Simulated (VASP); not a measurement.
Level of theory: LDA (Ceperley-Alder, Perdew-Zunger), VASP's LDA PAW potentials (set 64) (plane waves; VASP).

VASP ran on this input.

**POSCAR**
```
As
3.9762820
  0.8806064106  -0.4736302155  -0.0143803784
  0.8806064106   0.4736302155  -0.0143803784
  0.6386670301   0.0000000000   0.7694831716
As
2
Direct
  0.2307430343   0.2307430343   0.2307430343
  0.7692569657   0.7692569657   0.7692569657
```

### KPOINTS
```
k-points along high-symmetry lines
12
Line-mode
Reciprocal
  0.000000   0.000000   0.000000 ! GAMMA
  0.500000   0.500000   0.500000 ! T

  0.500000   0.500000   0.500000 ! T
  0.769824   0.230176   0.500000 ! H_2

  0.500000  -0.230176   0.230176 ! H_0
  0.500000   0.000000   0.000000 ! L

  0.500000   0.000000   0.000000 ! L
  0.000000   0.000000   0.000000 ! GAMMA

  0.000000   0.000000   0.000000 ! GAMMA
  0.365088  -0.365088  -0.000000 ! S_0

  0.634912  -0.000000   0.365088 ! S_2
  0.500000  -0.000000   0.500000 ! F

  0.500000  -0.000000   0.500000 ! F
  0.000000   0.000000   0.000000 ! GAMMA
```

### INCAR
```
EDIFF = 1E-7   ! SCF stop (eV)
ENCUT = 400
LREAL = F
LCHARG = F
ICHARG = 11   ! fixed density
LMAXMIX = 4
ISMEAR = 0   ! Gaussian
PREC = Accurate
SIGMA = 0.05   ! width (eV)
LORBIT = 11
NELM = 100   ! most electronic steps
LWAVE = F
SYSTEM = As
LASPH = T   ! aspherical one-centre terms
ALGO = Normal   ! blocked Davidson
```

POTCAR, in this order: As (LDA.64 set). Program: vasp_std. Read from the step before: CHGCAR.

Output of the run:

OUTCAR:
```
 ion  position               nearest neighbor table
   1  0.231  0.231  0.231-   2 2.52   2 2.52   2 2.52
   2  0.769  0.769  0.769-   1 2.52   1 2.52   1 2.52
  LATTYP: Found a trigonal (rhomboedric) cell.
 ALAT       =     3.9762820530
 COS(alpha) =     0.5513488346
 Subroutine PRICEL returns:
 Original cell was already a primitive cell.
 Subroutine GETGRP returns: Found 12 space group operations
The static configuration has the point symmetry D_3d.
The dynamic configuration has the point symmetry D_3d.
 Subroutine INISYM returns: Found 12 space group operations
   k-points           NKPTS =     84   k-points in BZ     NKDIM =     84   number of bands    NBANDS=      9
   number of dos      NEDOS =    301   number of ions     NIONS =      2
   total plane-waves  NPLWV =  21952
   dimension x,y,z NGX =    28 NGY =   28 NGZ =   28
   dimension x,y,z NGXF=    56 NGYF=   56 NGZF=   56
   ions per type =               2
   PREC   = accura    normal or accurate (medium, high low for compatibility)
   ISTART =      0    job   : 0-new  1-cont  2-samecut
   ICHARG =     11    charge: 1-file 2-atom 10-const
   ISPIN  =      1    spin polarized calculation?
   LNONCOLLINEAR =      F non collinear calculations
   LSORBIT =      F    spin-orbit coupling
   INIWAV =      1    electr: 0-lowe 1-rand  2-diag
...
```

**OSZICAR**
```
       N       E                     dE             d eps       ncg     rms          rms(c)
DAV:   1     0.274777503215E+02    0.27478E+02   -0.38127E+03  1512   0.748E+02
DAV:   2    -0.735798418844E+01   -0.34836E+02   -0.33651E+02  2445   0.112E+02
DAV:   3    -0.824230445300E+01   -0.88432E+00   -0.88123E+00  1773   0.225E+01
DAV:   4    -0.824643224237E+01   -0.41278E-02   -0.41128E-02  1960   0.155E+00
DAV:   5    -0.824644663929E+01   -0.14397E-04   -0.14397E-04  1719   0.714E-02
DAV:   6    -0.824644673545E+01   -0.96162E-07   -0.96228E-07  1955   0.478E-03
   1 F= -.82464467E+01 E0= -.82459348E+01  d E =-.102379E-02
```

OUTCAR:
```
 val. band max:        5.6860708601   @ k =   0.5000   0.0000   0.0000

 cond. band min:       5.8332499795   @ k =   0.5491   0.4509   0.5000



 k-point     1 :       0.0000    0.0000    0.0000
  band No.  band energies     occupation
      1      -9.3333      2.00000
      2       0.4566      2.00000
      3       3.5812      2.00000
      4       3.8542      2.00000
      5       3.8542      2.00000
      6       8.1306      0.00000
      7       9.1366      0.00000
      8       9.1366      0.00000
      9      12.4233      0.00000

 k-point     2 :       0.0455    0.0455    0.0455
  band No.  band energies     occupation
      1      -9.3109      2.00000
      2       0.2962      2.00000
      3       3.6946      2.00000
      4       3.8569      2.00000
      5       3.8569      2.00000
      6       8.1298      0.00000
      7       9.0560      0.00000
      8       9.0560      0.00000
      9      12.4478      0.00000

 k-point     3 :       0.0909    0.0909    0.0909
  band No.  band energies     occupation
      1      -9.2440      2.00000
      2      -0.1183      2.00000
      3       3.8654      2.00000
      4       3.8654      2.00000
      5       3.9671      2.00000
      6       8.1274      0.00000
      7       8.8324      0.00000
      8       8.8324      0.00000
      9      12.5232      0.00000

 k-point     4 :       0.1364    0.1364    0.1364
  band No.  band energies     occupation
      1      -9.1336      2.00000
      2      -0.6742      2.00000
      3       3.8811      2.00000
      4       3.8811      2.00000
      5       4.2853      2.00000
      6       8.1199      0.00000
      7       8.5088      0.00000
      8       8.5088      0.00000
      9      12.2871      0.00000

 k-point     5 :       0.1818    0.1818    0.1818
  band No.  band energies     occupation
      1      -8.9815      2.00000
      2      -1.2935      2.00000
      3       3.9059      2.00000
      4       3.9059      2.00000
...
```

The density is held fixed in this step, so its total energy and stress have no physical meaning.

The printed "val. band max" and "cond. band min" are not the edges of a gap: the bands overlap along this path, so As comes out as a semimetal with no gap, and the two lines only give the highest filled and lowest empty levels.

The compound is As in the a7 structure. It was relaxed first, which changed the volume by -5 %.
